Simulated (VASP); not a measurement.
# GW on GaP, part 2 of 3

Wanted: how far GW moves the Kohn-Sham levels of GaP. The cell is of the zinc-blende type, one of the forms listed for this formula. The start is a cell from a database of measured crystal structures.

VASP 6.6.1, plane waves and PAW; the level of theory is named at each step.

So far, quasiparticle gap on the mesh (eV): step 3 (G0W0, ENCUTGW 100, bands in the sums 96) 2.09. Also gap on the k-mesh (eV): step 2 (empty bands) 1.65.

**4. Empty bands**

This step: PBE; plane waves and PAW (Ga_d_GW, P_GW) (VASP 6.6.1).

The empty bands are made again, for the run that follows.

INCAR

```
SYSTEM = GaP
PREC = Accurate
ENCUT = 430
ISMEAR = 0
SIGMA = 0.01
LREAL = .FALSE.
GGA = PE
NBANDS = 160
ALGO = Exact
NELM = 1
LWAVE = .TRUE.
LCHARG = .FALSE.
LOPTICS = .TRUE.
NEDOS = 1000
CSHIFT = 0.1
```

POSCAR

```
GaP
1.0
    0.0000000000      2.7252500000      2.7252500000
    2.7252500000      0.0000000000      2.7252500000
    2.7252500000      2.7252500000      0.0000000000
Ga P
1 1
Direct
    0.0000000000      0.0000000000      0.0000000000
    0.2500000000      0.2500000000      0.2500000000
```

KPOINTS

```
Automatic mesh
0
Gamma
6 6 6
0 0 0
```

The projector-augmented-wave data sets are Ga_d_GW and P_GW (PBE family, release 64).

Run with:

```bash
$ mpirun -np 8 vasp_std
```

Output:

```text
[banner, memory and clock lines left out]
running    8 mpi-ranks, on    1 nodes
[...]
[... a notice as in an earlier step ...]

 LDA part: xc-table for (Slater+PW92), standard interpolation
 found WAVECAR, reading the header
  number of bands has changed, file:    15 present:   160
  trying to continue reading WAVECAR, but it might fail
 POSCAR, INCAR and KPOINTS ok, starting setup
[...]
reading WAVECAR
 random initialization beyond band           15
 the WAVECAR file was read successfully
 initial charge from wavefunction
 entering main loop
       N       E                     dE             d eps       ncg     rms          rms(c)
DIA:   1    -0.908161938753E+01   -0.90816E+01    0.00000E+00     0   0.000E+00
   1 F= -.90816194E+01 E0= -.90816194E+01  d E =-.263283E-20
 writing wavefunctions
 optical routines
 imaginary and real dielectric function
 recalculating local potential from charge density
 direction            1
 direction            2
 direction            3
```

The job ended after 4.8 s (8 MPI ranks of Intel Xeon 6975P-C (Granite Rapids), shared host; peak memory 1.2 GiB).

OUTCAR, selected parts (step 4):

```text
  Total        0.6261626      0.6261626      0.6261626      0.0000000      0.0000000     -0.0000000
  in kB       24.7827046     24.7827046     24.7827046      0.0000000      0.0000000     -0.0000000
  external PRESSURE =      24.7827046 kB  Pullay stress =       0.0000000 kB

  FREE ENERGIE OF THE ION-ELECTRON SYSTEM (eV)
  ---------------------------------------------------
  free  energy   TOTEN  =        -9.0816193875 eV

  energy  without entropy=       -9.0816193875  energy(sigma->0) =       -9.08161939

[... 2 parts as in an earlier step ...]

[... 2 further parts left out ...]
[key lines of the parts left out:]
E-fermi :   4.4266
```

WAVECAR now holds 160 bands for 18 electrons.

**5. G0W0, ENCUTGW 140, bands in the sums 160**

This step: G0W0 on PBE; plane waves and PAW (Ga_d_GW, P_GW) (VASP 6.6.1).

ENCUTGW rises to 140 eV and the bands with it, to about the number of plane waves under that cutoff.

INCAR

```
SYSTEM = GaP
PREC = Accurate
ENCUT = 430
ISMEAR = 0
SIGMA = 0.01
LREAL = .FALSE.
GGA = PE
NBANDS = 160
ALGO = EVGW0
NELMGW = 1
ENCUTGW = 140
NOMEGA = 48
PRECFOCK = Fast
NBANDSGW = 24
LWAVE = .FALSE.
LCHARG = .FALSE.
```

POSCAR is that of step 4.

KPOINTS is that of step 4.

Run with:

```bash
$ mpirun -np 8 vasp_std
```

Output:

```text
[banner, memory and clock lines left out]
running    8 mpi-ranks, on    1 nodes
[...]
[... a notice as in an earlier step ...]

|                                                                             |
|           W    W    AA    RRRRR   N    N  II  N    N   GGGG   !!!           |
|           W    W   A  A   R    R  NN   N  II  NN   N  G    G  !!!           |
|           W    W  A    A  R    R  N N  N  II  N N  N  G       !!!           |
|           W WW W  AAAAAA  RRRRR   N  N N  II  N  N N  G  GGG   !            |
|           WW  WW  A    A  R   R   N   NN  II  N   NN  G    G                |
|           W    W  A    A  R    R  N    N  II  N    N   GGGG   !!!           |
|                                                                             |
|     The default for ENCUTGWSOFT is different in this version of VASP.       |
|     please manually set ENCUTGWSOFT =140 in the INCAR file.                 |
|                                                                             |

[...]
total number of BLAS operations       3005.67 Gflops
NQ=  12   -0.3333    0.3333    0.0000,
|.........|.........|.........|.........|.........|.........|.........|.........
 performed      17544000 updates of chi_q(r,r)
 total number of BLAS operations       3302.11 Gflops
NQ=  13    0.5000    0.5000    0.0000,
|.........|.........|.........|.........|.........|.........|.........|.........
 performed      18484000 updates of chi_q(r,r)
 total number of BLAS operations       3471.38 Gflops
NQ=  14    0.5000    0.3333    0.1667,
|.........|.........|.........|.........|.........|.........|.........|.........
 performed      20607000 updates of chi_q(r,r)
 total number of BLAS operations       3853.54 Gflops
NQ=  15   -0.3333    0.3333    0.1667,
|.........|.........|.........|.........|.........|.........|.........|.........
 performed      22607000 updates of chi_q(r,r)
 total number of BLAS operations       4242.95 Gflops
NQ=  16   -0.3333    0.5000    0.1667,
|.........|.........|.........|.........|.........|.........|.........|.........
 performed      24261000 updates of chi_q(r,r)
 total number of BLAS operations       4540.78 Gflops
 resolving degeneracies of screened two electron integrals

 calculate QP shifts <psi_nk| G(iteration)W_0 |psi_nk>: iteration 1
 entering main loop
[key lines of the parts left out:]
E-fermi :   5.1885
```

It took 1.8 min on 8 MPI ranks; peak memory 2.4 GiB.

Parts of OUTCAR (step 5):

```text
 QP shifts <psi_nk| G(iteration)W_0 |psi_nk>: iteration 1
 for sc-GW calculations column KS-energies equals QP-energies in previous step
 and V_xc(KS)=  KS-energies - (<T + V_ion + V_H > + <T+V_H+V_ion>^1  + <V_x>^1)
 k-point   1 :       0.0000    0.0000    0.0000
  band No.  KS-energies  QP-energies   sigma(KS)   V_xc(KS)     V^pw_x(r,r')   Z            occupation Imag(sigma)
    ...
      6      -8.1293      -8.6136     -12.1227     -11.3657     -18.6847       0.6397       2.0000       1.0111
      7       4.3650       3.7973     -13.3572     -12.6105     -14.3547       0.7604       2.0000       0.0421
      8       4.3650       3.7973     -13.3572     -12.6105     -14.3547       0.7604       2.0000       0.0421
      9       4.3650       3.7973     -13.3572     -12.6105     -14.3547       0.7604       2.0000       0.0421
     10       6.1861       6.5280     -11.1847     -11.6286      -7.1651       0.7703       0.0000      -0.0577
     11       8.2449       8.4360     -10.2400     -10.4894      -5.9230       0.7660       0.0000      -0.0699
     12       8.2449       8.4360     -10.2400     -10.4894      -5.9230       0.7660       0.0000      -0.0699
     13       8.2449       8.4360     -10.2400     -10.4894      -5.9230       0.7660       0.0000      -0.0699
    ...

[... 1 part as in an earlier step ...]

[... 2 further parts left out ...]
[key lines of the parts left out:]
E-fermi :   5.1885
```

The gap is now 2.162 eV, +77 meV against the GW run before. Spin-orbit coupling is left out.

**6. Empty bands**

This step: PBE; plane waves and PAW (Ga_d_GW, P_GW) (VASP 6.6.1).

The empty bands are made again, for the run that follows.

INCAR

```
SYSTEM = GaP
PREC = Accurate
ENCUT = 430
ISMEAR = 0
SIGMA = 0.01
LREAL = .FALSE.
GGA = PE
NBANDS = 224
ALGO = Exact
NELM = 1
LWAVE = .TRUE.
LCHARG = .FALSE.
LOPTICS = .TRUE.
NEDOS = 1000
CSHIFT = 0.1
```

POSCAR is that of step 5.

KPOINTS is that of step 5.

Run with:

```bash
$ mpirun -np 8 vasp_std
```

Output:

```text
[banner, memory and clock lines left out]
running    8 mpi-ranks, on    1 nodes
[...]
[... a notice as in an earlier step ...]

 LDA part: xc-table for (Slater+PW92), standard interpolation
 found WAVECAR, reading the header
  number of bands has changed, file:    15 present:   224
  trying to continue reading WAVECAR, but it might fail
 POSCAR, INCAR and KPOINTS ok, starting setup
[...]
reading WAVECAR
 random initialization beyond band           15
 the WAVECAR file was read successfully
 initial charge from wavefunction
 entering main loop
       N       E                     dE             d eps       ncg     rms          rms(c)
DIA:   1    -0.908161938761E+01   -0.90816E+01    0.00000E+00     0   0.000E+00
   1 F= -.90816194E+01 E0= -.90816194E+01  d E =-.246697E-97
 writing wavefunctions
 optical routines
 imaginary and real dielectric function
 recalculating local potential from charge density
 direction            1
 direction            2
 direction            3
```

Run time: 5 s. Hardware: 8 MPI ranks; peak memory 1.3 GiB.

Parts of OUTCAR (step 6):

```text
  Total        0.6261627      0.6261627      0.6261627      0.0000000     -0.0000000     -0.0000000
  in kB       24.7827048     24.7827048     24.7827048      0.0000000     -0.0000000     -0.0000000
  external PRESSURE =      24.7827048 kB  Pullay stress =       0.0000000 kB

[... 4 parts as in an earlier step ...]

[... 2 further parts left out ...]
[key lines of the parts left out:]
E-fermi :   4.5118
```

WAVECAR now holds 224 bands for 18 electrons.

**7. G0W0, ENCUTGW 180, bands in the sums 224**

This step: G0W0 on PBE; plane waves and PAW (Ga_d_GW, P_GW) (VASP 6.6.1).

ENCUTGW rises to 180 eV and the bands with it, to about the number of plane waves under that cutoff.

INCAR

```
SYSTEM = GaP
PREC = Accurate
ENCUT = 430
ISMEAR = 0
SIGMA = 0.01
LREAL = .FALSE.
GGA = PE
NBANDS = 224
ALGO = EVGW0
NELMGW = 1
ENCUTGW = 180
NOMEGA = 48
PRECFOCK = Fast
NBANDSGW = 24
LWAVE = .FALSE.
LCHARG = .FALSE.
```

POSCAR is that of step 6.

KPOINTS is that of step 6.

Run with:

```bash
$ mpirun -np 8 vasp_std
```

Output:

```text
[banner, memory and clock lines left out]
running    8 mpi-ranks, on    1 nodes
[...]
[... a notice as in an earlier step ...]

|                                                                             |
|           W    W    AA    RRRRR   N    N  II  N    N   GGGG   !!!           |
|           W    W   A  A   R    R  NN   N  II  NN   N  G    G  !!!           |
|           W    W  A    A  R    R  N N  N  II  N N  N  G       !!!           |
|           W WW W  AAAAAA  RRRRR   N  N N  II  N  N N  G  GGG   !            |
|           WW  WW  A    A  R   R   N   NN  II  N   NN  G    G                |
|           W    W  A    A  R    R  N    N  II  N    N   GGGG   !!!           |
|                                                                             |
|     The default for ENCUTGWSOFT is different in this version of VASP.       |
|     please manually set ENCUTGWSOFT =180 in the INCAR file.                 |
|                                                                             |

[...]
total number of BLAS operations       8856.16 Gflops
NQ=  12   -0.3333    0.3333    0.0000,
|.........|.........|.........|.........|.........|.........|.........|.........
 performed      24734000 updates of chi_q(r,r)
 total number of BLAS operations       9754.34 Gflops
NQ=  13    0.5000    0.5000    0.0000,
|.........|.........|.........|.........|.........|.........|.........|.........
 performed      26064000 updates of chi_q(r,r)
 total number of BLAS operations      10278.93 Gflops
NQ=  14    0.5000    0.3333    0.1667,
|.........|.........|.........|.........|.........|.........|.........|.........
 performed      29050000 updates of chi_q(r,r)
 total number of BLAS operations      11466.98 Gflops
NQ=  15   -0.3333    0.3333    0.1667,
|.........|.........|.........|.........|.........|.........|.........|.........
 performed      31864000 updates of chi_q(r,r)
 total number of BLAS operations      12556.67 Gflops
NQ=  16   -0.3333    0.5000    0.1667,
|.........|.........|.........|.........|.........|.........|.........|.........
 performed      34194000 updates of chi_q(r,r)
 total number of BLAS operations      13426.51 Gflops
 resolving degeneracies of screened two electron integrals

 calculate QP shifts <psi_nk| G(iteration)W_0 |psi_nk>: iteration 1
 entering main loop
[key lines of the parts left out:]
E-fermi :   5.1885
```

The job ended after 2.7 min (8 MPI ranks; peak memory 2.8 GiB).

OUTCAR, selected parts (step 7):

```text
 QP shifts <psi_nk| G(iteration)W_0 |psi_nk>: iteration 1
 for sc-GW calculations column KS-energies equals QP-energies in previous step
 and V_xc(KS)=  KS-energies - (<T + V_ion + V_H > + <T+V_H+V_ion>^1  + <V_x>^1)
 k-point   1 :       0.0000    0.0000    0.0000
  band No.  KS-energies  QP-energies   sigma(KS)   V_xc(KS)     V^pw_x(r,r')   Z            occupation Imag(sigma)
    ...
      6      -8.1293      -8.6705     -12.2130     -11.3657     -18.6847       0.6387       2.0000       0.9433
      7       4.3650       3.7253     -13.4517     -12.6105     -14.3547       0.7606       2.0000       0.0107
      8       4.3650       3.7253     -13.4517     -12.6105     -14.3547       0.7606       2.0000       0.0107
      9       4.3650       3.7253     -13.4517     -12.6105     -14.3547       0.7606       2.0000       0.0107
     10       6.1861       6.4439     -11.2939     -11.6286      -7.1651       0.7703       0.0000      -0.1122
     11       8.2449       8.3864     -10.3045     -10.4894      -5.9230       0.7652       0.0000      -0.0975
     12       8.2449       8.3864     -10.3045     -10.4894      -5.9230       0.7652       0.0000      -0.0975
     13       8.2449       8.3864     -10.3045     -10.4894      -5.9230       0.7652       0.0000      -0.0975
    ...

[... 1 part as in an earlier step ...]

[... 2 further parts left out ...]
[key lines of the parts left out:]
E-fermi :   5.1885
```

The gap is now 2.206 eV, +44 meV against the GW run before. Spin-orbit coupling is left out.

**8. Empty bands**

This step: PBE; plane waves and PAW (Ga_d_GW, P_GW) (VASP 6.6.1).

The empty bands are made again, for the run that follows.

INCAR

```
SYSTEM = GaP
PREC = Accurate
ENCUT = 430
ISMEAR = 0
SIGMA = 0.01
LREAL = .FALSE.
GGA = PE
NBANDS = 304
ALGO = Exact
NELM = 1
LWAVE = .TRUE.
LCHARG = .FALSE.
LOPTICS = .TRUE.
NEDOS = 1000
CSHIFT = 0.1
```

POSCAR is that of step 7.

KPOINTS is that of step 7.

Run with:

```bash
$ mpirun -np 8 vasp_std
```

Output:

```text
[banner, memory and clock lines left out]
running    8 mpi-ranks, on    1 nodes
[...]
[... a notice as in an earlier step ...]

 LDA part: xc-table for (Slater+PW92), standard interpolation
 found WAVECAR, reading the header
  number of bands has changed, file:    15 present:   304
  trying to continue reading WAVECAR, but it might fail
 POSCAR, INCAR and KPOINTS ok, starting setup
[...]
reading WAVECAR
 random initialization beyond band           15
 the WAVECAR file was read successfully
 initial charge from wavefunction
 entering main loop
       N       E                     dE             d eps       ncg     rms          rms(c)
[... 1 cycle as in an earlier step ...]
   1 F= -.90816194E+01 E0= -.90816194E+01  d E =-.162249E-24
 writing wavefunctions
 optical routines
 imaginary and real dielectric function
 recalculating local potential from charge density
 direction            1
 direction            2
 direction            3
```

Run time: 5 s. Hardware: 8 MPI ranks; peak memory 1.3 GiB.

OUTCAR, selected parts (step 8):

```text
  Total        0.6261627      0.6261627      0.6261627      0.0000000      0.0000000     -0.0000000
  in kB       24.7827047     24.7827047     24.7827047      0.0000000      0.0000000     -0.0000000
  external PRESSURE =      24.7827047 kB  Pullay stress =       0.0000000 kB

 POSITION                                       TOTAL-FORCE (eV/Angst)
 -----------------------------------------------------------------------------------
      0.00000      0.00000      0.00000         0.000000     -0.000000      0.000000
      1.36262      1.36262      1.36262        -0.000000      0.000000     -0.000000
 -----------------------------------------------------------------------------------
    total drift:                                0.000011      0.000011      0.000011

[... 3 parts as in an earlier step ...]

[... 2 further parts left out ...]
[key lines of the parts left out:]
E-fermi :   4.4340
```

WAVECAR now holds 304 bands for 18 electrons.

**9. G0W0, ENCUTGW 220, bands in the sums 304**

This step: G0W0 on PBE; plane waves and PAW (Ga_d_GW, P_GW) (VASP 6.6.1).

ENCUTGW rises to 220 eV and the bands with it, to about the number of plane waves under that cutoff.

INCAR

```
SYSTEM = GaP
PREC = Accurate
ENCUT = 430
ISMEAR = 0
SIGMA = 0.01
LREAL = .FALSE.
GGA = PE
NBANDS = 304
ALGO = EVGW0
NELMGW = 1
ENCUTGW = 220
NOMEGA = 48
PRECFOCK = Fast
NBANDSGW = 24
LWAVE = .FALSE.
LCHARG = .FALSE.
```

POSCAR is that of step 8.

KPOINTS is that of step 8.

Run with:

```bash
$ mpirun -np 8 vasp_std
```

Output:

```text
[banner, memory and clock lines left out]
running    8 mpi-ranks, on    1 nodes
[...]
[... a notice as in an earlier step ...]

|                                                                             |
|           W    W    AA    RRRRR   N    N  II  N    N   GGGG   !!!           |
|           W    W   A  A   R    R  NN   N  II  NN   N  G    G  !!!           |
|           W    W  A    A  R    R  N N  N  II  N N  N  G       !!!           |
|           W WW W  AAAAAA  RRRRR   N  N N  II  N  N N  G  GGG   !            |
|           WW  WW  A    A  R   R   N   NN  II  N   NN  G    G                |
|           W    W  A    A  R    R  N    N  II  N    N   GGGG   !!!           |
|                                                                             |
|     The default for ENCUTGWSOFT is different in this version of VASP.       |
|     please manually set ENCUTGWSOFT =220 in the INCAR file.                 |
|                                                                             |

[...]
total number of BLAS operations      22425.36 Gflops
NQ=  12   -0.3333    0.3333    0.0000,
|.........|.........|.........|.........|.........|.........|.........|.........
 performed      33718000 updates of chi_q(r,r)
 total number of BLAS operations      24464.76 Gflops
NQ=  13    0.5000    0.5000    0.0000,
|.........|.........|.........|.........|.........|.........|.........|.........
 performed      35536000 updates of chi_q(r,r)
 total number of BLAS operations      25791.38 Gflops
NQ=  14    0.5000    0.3333    0.1667,
|.........|.........|.........|.........|.........|.........|.........|.........
 performed      39601000 updates of chi_q(r,r)
 total number of BLAS operations      28816.82 Gflops
NQ=  15   -0.3333    0.3333    0.1667,
|.........|.........|.........|.........|.........|.........|.........|.........
 performed      43432000 updates of chi_q(r,r)
 total number of BLAS operations      31466.52 Gflops
NQ=  16   -0.3333    0.5000    0.1667,
|.........|.........|.........|.........|.........|.........|.........|.........
 performed      46607000 updates of chi_q(r,r)
 total number of BLAS operations      33662.17 Gflops
 resolving degeneracies of screened two electron integrals

 calculate QP shifts <psi_nk| G(iteration)W_0 |psi_nk>: iteration 1
 entering main loop
[key lines of the parts left out:]
E-fermi :   5.1885
```

Run time: 4.2 min. Hardware: 8 MPI ranks; peak memory 3.5 GiB.

Parts of OUTCAR (step 9):

```text
 QP shifts <psi_nk| G(iteration)W_0 |psi_nk>: iteration 1
 for sc-GW calculations column KS-energies equals QP-energies in previous step
 and V_xc(KS)=  KS-energies - (<T + V_ion + V_H > + <T+V_H+V_ion>^1  + <V_x>^1)
 k-point   1 :       0.0000    0.0000    0.0000
  band No.  KS-energies  QP-energies   sigma(KS)   V_xc(KS)     V^pw_x(r,r')   Z            occupation Imag(sigma)
    ...
      6      -8.1293      -8.7035     -12.2652     -11.3657     -18.6847       0.6384       2.0000       0.9328
      7       4.3650       3.6779     -13.5129     -12.6105     -14.3547       0.7615       2.0000      -0.0241
      8       4.3650       3.6779     -13.5129     -12.6105     -14.3547       0.7615       2.0000      -0.0241
      9       4.3650       3.6779     -13.5129     -12.6105     -14.3547       0.7615       2.0000      -0.0241
     10       6.1861       6.3925     -11.3605     -11.6286      -7.1651       0.7701       0.0000      -0.1144
     11       8.2449       8.3508     -10.3509     -10.4894      -5.9230       0.7646       0.0000      -0.1270
     12       8.2449       8.3508     -10.3509     -10.4894      -5.9230       0.7646       0.0000      -0.1270
     13       8.2449       8.3508     -10.3509     -10.4894      -5.9230       0.7646       0.0000      -0.1270
    ...

[... 1 part as in an earlier step ...]

[... 2 further parts left out ...]
[key lines of the parts left out:]
E-fermi :   5.1885
```

The gap is now 2.233 eV, +27 meV against the GW run before. Spin-orbit coupling is left out.

(Continued in part 3 of 3.)

[Lines on the potential files, build, host, timing and source positions are cut from VASP's logs without a mark.]

[Logs are printed without paths, hosts, clocks, repeated set-up lines and the standing remarks that a program may print on its own settings, such as how far it seeks lower states.]

[Hosts, paths, dates, database ids (printed as entryN), source tags and the programs' standing remarks are cut or masked in the printed files.]

[Pressures printed for these runs are not shown converged in the cutoff: they can be off by several GPa and have the wrong sign.]

[In band tables of VASP the shares of atoms and orbitals are scaled to a sum of 1 inside the atoms' spheres.]
